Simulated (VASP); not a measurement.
Calculation: PBEsol GGA, VASP's PBE PAW potentials (set 64) (plane waves; VASP).

VASP ran on this input.

File POSCAR:
```
CaF2
1
    0.0000000000     2.6297396641     2.6297396641
    2.6297396641     0.0000000000     2.6297396641
    2.6297396641     2.6297396641     0.0000000000
Ca F
1 2
Direct
  0.0000000000   0.0000000000   0.0000000000
  0.2500000000   0.2500000000   0.2500000000
  0.7500000000   0.7500000000   0.7500000000
```

KPOINTS:
```
Automatic mesh
0
Gamma
 7 7 7
```

**INCAR**
```
SYSTEM=CaF2
PREC=Accurate; ENCUT=620; LREAL=.False.
LASPH=.True.
EDIFF=1E-6; NELM=100; ALGO=Normal
ISMEAR=0; SIGMA=0.05
GGA=PS
IBRION=2; NSW=40; ISIF=3
EDIFFG=-0.02; PSTRESS=200
LWAVE=.False.; LCHARG=.False.
```

POTCAR, in this order: Ca_sv F (PBE.64 set). Program: vasp_std.

Energy and stress use the plane-wave basis of the starting cell.

Task: Predict the energy per atom (σ→0), volume per atom.

Result: 
- energy per atom (σ→0): -5.860 eV/atom
- volume per atom: 11.35 Å^3/atom

### OSZICAR
```
...
DAV:   7    -0.175796823672E+02   -0.83105E-03   -0.29494E-03   808   0.581E-01    0.215E-01
DAV:   8    -0.175797946942E+02   -0.11233E-03   -0.44600E-04   928   0.177E-01    0.121E-01
DAV:   9    -0.175799053543E+02   -0.11066E-03   -0.38356E-05   712   0.611E-02    0.721E-02
DAV:  10    -0.175799506771E+02   -0.45323E-04   -0.20537E-05   672   0.481E-02    0.408E-02
DAV:  11    -0.175799689261E+02   -0.18249E-04   -0.22738E-05   856   0.522E-02    0.117E-02
DAV:  12    -0.175799702908E+02   -0.13647E-05   -0.11091E-06   592   0.114E-02    0.653E-03
DAV:  13    -0.175799707401E+02   -0.44934E-06   -0.26473E-07   320   0.575E-03
   3 F= -.13329356E+02 E0= -.13329356E+02  d E =-.764417E-01
```

The compound is CaF2 in the fluorite structure. This run relaxes it under an external pressure of 20 GPa, where fluorite is only metastable: real CaF2 has by then turned to the denser cotunnite structure. Symmetry was kept, so distortions that lower it aren't found.
